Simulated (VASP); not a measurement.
# RbGdO2 (R-3m) in VASP: single point with r2SCAN+U

Aim: the single point of RbGdO2 with r2SCAN+U.

Everything below comes from runs of VASP 6.6.1. Logs are shortened: lines on timing, memory, paths and dates and some standing lists are left out, and cuts for length are marked.

**1. The cell of the first run**

The structure is trigonal, space group R-3m (No. 166). The conventional cell has a = 3.564 Å, b = 3.564 Å, c = 19.407 Å, α = 90.00°, β = 90.00°, γ = 120.00°. Rb (site symmetry -3m) has 6 O at 2.83 Å and 6 Rb at 3.56 Å and 6 Gd at 3.83 Å within 3.9 Å. Gd (site symmetry -3m) has 6 O at 2.43 Å within 3.2 Å. Within 3.4 Å of O (site symmetry 3m) lie 3 Gd at 2.43 Å and 3 Rb at 2.83 Å and 3 O at 3.30 Å.

**2. Single point, r2SCAN+U, collinear spin, ferromagnetic start**

POSCAR reads:

```
RbGdO2
1.0
    1.7818954500      1.0287778200      6.4689604400
   -1.7818954500      1.0287778200      6.4689604400
    0.0000000000     -2.0575556300      6.4689604400
Rb Gd O
1 1 2
Direct
    0.5000000000      0.5000000000      0.5000000000
    0.0000000000      0.0000000000      0.0000000000
    0.2667000000      0.2667000000      0.2667000000
    0.7333000000      0.7333000000      0.7333000000
```

INCAR.step1 reads:

```
PREC = Accurate
ENCUT = 520
ISMEAR = 0
SIGMA = 0.05
LREAL = F
LASPH = T
NELM = 150
ISPIN = 2
MAGMOM = 0 7 0 0
LMAXMIX = 6
LDAU = T
LDAUTYPE = 1
LDAUL = -1 3 -1
LDAUU = 0 4 0
LDAUJ = 0 0.7 0
NBANDS = 32
GGA = PE
ALGO = Normal
EDIFF = 1E-4
LWAVE = T
LCHARG = F
```

INCAR.step2 reads:

```
PREC = Accurate
ENCUT = 520
EDIFF = 1E-6
ISMEAR = 0
SIGMA = 0.05
LREAL = F
LASPH = T
NELM = 150
ALGO = Normal
ISIF = 2
LWAVE = F
LCHARG = F
ISPIN = 2
MAGMOM = 0 7 0 0
LORBIT = 11
LMAXMIX = 6
LDAU = T
LDAUTYPE = 1
LDAUL = -1 3 -1
LDAUU = 0 4 0
LDAUJ = 0 0.7 0
LDAUPRINT = 1
METAGGA = R2SCAN
LMIXTAU = T
NBANDS = 32
ISTART = 1
```

KPOINTS reads:

```
Automatic mesh
0
Gamma
  6 6 6
```

Potentials or basis: VASP PAW PBE potentials, release 64 (Rb_sv, Gd, O).

Started as:

```bash
cat potpaw_PBE.64/Rb_sv/POTCAR potpaw_PBE.64/Gd/POTCAR potpaw_PBE.64/O/POTCAR > POTCAR
cp INCAR.step1 INCAR
mpirun -np 1 vasp_std > vasp.out
cp INCAR.step2 INCAR
mpirun -np 1 vasp_std > vasp.out
```

OUTCAR:

```text
PREC = Accurate
   ENCUT = 520
   EDIFF = 1E-6
   ISMEAR = 0
   LREAL = F
   LASPH = T
   NELM = 150
   ISIF = 2
   ISPIN = 2
   LORBIT = 11
   METAGGA = R2SCAN
   ISTART = 1

 ion  position               nearest neighbor table
   1  0.500  0.500  0.500-   3 2.83   4 2.83   3 2.83   3 2.83   4 2.83   4 2.83   2 3.83   2 3.83
                             2 3.83   2 3.83   2 3.83   2 3.83
   2  0.000  0.000  0.000-   4 2.43   3 2.43   4 2.43   4 2.43   3 2.43   3 2.43   1 3.83   1 3.83
                             1 3.83   1 3.83   1 3.83   1 3.83
   3  0.267  0.267  0.267-   2 2.43   2 2.43   2 2.43   1 2.83   1 2.83   1 2.83
   4  0.733  0.733  0.733-   2 2.43   2 2.43   2 2.43   1 2.83   1 2.83   1 2.83

  LATTYP: Found a trigonal (rhomboedric) cell.
 ALAT       =     6.7882976048
 COS(alpha) =     0.8621925537

  Lattice vectors:

 A1 = (   1.7818954500,   1.0287778200,   6.4689604400)
 A2 = (  -1.7818954500,   1.0287778200,   6.4689604400)
 A3 = (   0.0000000000,  -2.0575556300,   6.4689604400)

Analysis of symmetry for initial positions (statically):
=====================================================================
 Subroutine PRICEL returns:
 Original cell was already a primitive cell.

 Routine SETGRP: Setting up the symmetry group for a
 trigonal (rhombohedral) supercell.

 Subroutine GETGRP returns: Found 12 space group operations
 (whereof 12 operations were pure point group operations)
 out of a pool of 12 trial point group operations.

The static configuration has the point symmetry D_3d.

Analysis of symmetry for dynamics (positions and initial velocities):
=====================================================================
 Subroutine PRICEL returns:
 Original cell was already a primitive cell.

 Routine SETGRP: Setting up the symmetry group for a
 trigonal (rhombohedral) supercell.

 Subroutine GETGRP returns: Found 12 space group operations
 (whereof 12 operations were pure point group operations)
 out of a pool of 12 trial point group operations.

The dynamic configuration has the point symmetry D_3d.

Analysis of structural, dynamic, and magnetic symmetry:
=====================================================================
 Subroutine PRICEL returns:
[... 192 lines left out ...]
  o =  0.9946  v =  0.0000 -0.0000 -0.2855 -0.0000 -0.0000 -0.9584  0.0000  0.0000  0.0000  0.0000  0.0000  0.0000  0.0000  0.0000      0.0000  0.0000  0.0000  0.0000  0.0000  0.0000  0.0000  0.0000  0.0000  0.0000  0.0000  0.0000  0.0000  0.0000
  o =  0.9946  v =  0.0000 -0.9584  0.0000 -0.0000 -0.2855  0.0000  0.0000  0.0000  0.0000  0.0000  0.0000  0.0000  0.0000  0.0000      0.0000  0.0000  0.0000  0.0000  0.0000  0.0000  0.0000  0.0000  0.0000  0.0000  0.0000  0.0000  0.0000  0.0000
  o =  0.9965  v = -0.7754 -0.0000  0.0000  0.6315 -0.0000 -0.0000  0.0000  0.0000  0.0000  0.0000  0.0000  0.0000  0.0000  0.0000      0.0000  0.0000  0.0000  0.0000  0.0000  0.0000  0.0000  0.0000  0.0000  0.0000  0.0000  0.0000  0.0000  0.0000

 number of electron      39.0000010 magnetization       7.0000006

 Free energy of the ion-electron system (eV)
  ---------------------------------------------------
  ext. energy  EPLUGINS =         0.00000000
  ---------------------------------------------------
  free energy    TOTEN  =       -78.05743642 eV

  energy without entropy =      -78.05743642  energy(sigma->0) =      -78.05743642

 E-fermi :   1.1120     XC(G=0): -10.6408

 val. band max:        0.8566271341   @ k =   0.0000   0.0000   0.0000
 cond. band min:       4.3854854058   @ k =   0.5000   0.5000   0.0000
 fundamental gap:      3.5288582717
 Fermi energy:         1.1120460349

 spin component 1

 k-point     1 :       0.0000    0.0000    0.0000
  band No.  band energies     occupation
      1     -43.5284      1.00000
      2     -25.0160      1.00000
      3     -20.5860      1.00000
      4     -19.8922      1.00000
      5     -19.8922      1.00000
      6     -15.5563      1.00000
[... 1625 lines left out ...]
     30      11.2599      0.00000
     31      12.2416      0.00000

 [... further k-points ...]

 [bands above 31 left out]

------------------------ aborting loop because EDIFF is reached ----------------------------------------

  FORCE on cell =-STRESS in cart. coord.  units (eV):
  Direction    XX          YY          ZZ          XY          YZ          ZX
  --------------------------------------------------------------------------------------
  -------------------------------------------------------------------------------------
  Total       -1.5050115     -1.5050115     -1.4475758      0.0000000     -0.0000000      0.0000000
  in kB      -33.8891630    -33.8891629    -32.5958515      0.0000000     -0.0000000      0.0000000
  external PRESSURE =     -33.4580591 kB  Pullay stress =       0.0000000 kB

 VOLUME and BASIS-vectors are now :
 -----------------------------------------------------------------------------
  energy-cutoff  :      520.00
  volume of cell :       71.15
      direct lattice vectors                 reciprocal lattice vectors
     1.781895450  1.028777820  6.468960440     0.280600077  0.162004530  0.051528114
    -1.781895450  1.028777820  6.468960440    -0.280600077  0.162004530  0.051528114
     0.000000000 -2.057555630  6.468960440     0.000000000 -0.324009060  0.051528115

 POSITION                                       TOTAL-FORCE (eV/Angst)
 -----------------------------------------------------------------------------------
      0.00000      0.00000      9.70344         0.000000      0.000000     -0.000000
      0.00000      0.00000      0.00000        -0.000000      0.000000     -0.000000
      0.00000      0.00000      5.17582         0.000000      0.000000      1.696904
      0.00000      0.00000     14.23107         0.000000     -0.000000     -1.696904
 -----------------------------------------------------------------------------------
    total drift:                               -0.000000     -0.000000     -0.000000

  FREE ENERGIE OF THE ION-ELECTRON SYSTEM (eV)
  ---------------------------------------------------
  free  energy   TOTEN  =       -78.0574364178 eV

  energy  without entropy=      -78.0574364178  energy(sigma->0) =      -78.05743642

 total charge

# of ion       s       p       d       f       tot
--------------------------------------------------
    1        1.949   5.413   0.048   0.000   7.410
    2        2.031   5.684   0.421   6.995  15.130
    3        1.560   3.437   0.000   0.000   4.997
    4        1.560   3.437   0.000   0.000   4.997
--------------------------------------------------
tot          7.100  17.970   0.469   6.995  32.533

 magnetization (x)

# of ion       s       p       d       f       tot
--------------------------------------------------
    1       -0.000  -0.000   0.000   0.000   0.000
    2       -0.013  -0.136   0.048   6.895   6.794
    3       -0.002  -0.042   0.000   0.000  -0.044
    4       -0.002  -0.042   0.000   0.000  -0.044
--------------------------------------------------
tot         -0.017  -0.220   0.048   6.895   6.706
```

It took 29 min on 1 thread of Intel Xeon (Emerald Rapids), shared host; peak memory 0.6 GiB.

What came out:

* Free energy: -78.0574 eV
* Pressure: -3.3 GPa
* Largest force: 1.697 eV/Å
* Band gap on the k mesh: 3.53 eV (least direct gap 3.69 eV)
* Net moment: 7.00 μB per cell
* Site moments: Rb +0.00; Gd +6.79; O -0.04 μB
* Valence electrons inside the program's atomic spheres: Rb 7.41; Gd 15.13; O 5.00

Forces on the atoms (eV/Å):
```
Rb   0.000  0.000  0.000
Gd   0.000  0.000  0.000
O    0.000  0.000  1.697
O    0.000  0.000 -1.697
```

Levels at points of the mesh, in eV from the valence-band top:
Spin up:
| k point | band 21 | band 22 | band 23 | band 24 | band 25 | band 26 |
| --- | --- | --- | --- | --- | --- | --- |
| (0.00, 0.00, 0.00) | 0.00 | 0.00 | 0.00 | 4.47 | 5.62 | 5.62 |
| (0.50, 0.00, 0.00) | -1.01 | -0.65 | -0.44 | 4.20 | 5.93 | 6.86 |
| (0.50, 0.50, 0.00) | -0.75 | -0.23 | -0.16 | 3.53 | 6.31 | 7.66 |
| (0.50, 0.50, 0.50) | -0.64 | -0.13 | -0.13 | 5.56 | 5.74 | 5.74 |
Spin down:
```csv
k point,band 13,band 14,band 15,band 16,band 17,band 18,band 19,band 20
"(0.00, 0.00, 0.00)",-1.61,-0.35,-0.34,-0.34,4.79,5.69,6.04,6.04
"(0.50, 0.00, 0.00)",-1.12,-0.97,-0.83,-0.57,4.89,5.48,5.89,5.91
"(0.50, 0.50, 0.00)",-1.47,-0.61,-0.37,-0.34,4.02,5.86,5.91,6.01
"(0.50, 0.50, 0.50)",-1.52,-0.99,-0.46,-0.46,5.43,6.02,6.02,6.06
```

Eigenvalues of the final occupation matrices:
```csv
site,spin,trace,eigenvalues
site 2 f,1,6.95,0.99 0.99 0.99 0.99 0.99 0.99 1.00
site 2 f,2,0.05,0.00 0.00 0.00 0.00 0.01 0.01 0.02
```

Caveat: the cell stands under tension; the PAW data sets were made with another functional, which shifts forces and pressure a little; spin-orbit coupling is left out, which moves the levels of the heavy elements; a cell with one magnetic atom can't hold antiferromagnetic order, which such compounds often take. A k mesh can miss the band edges.
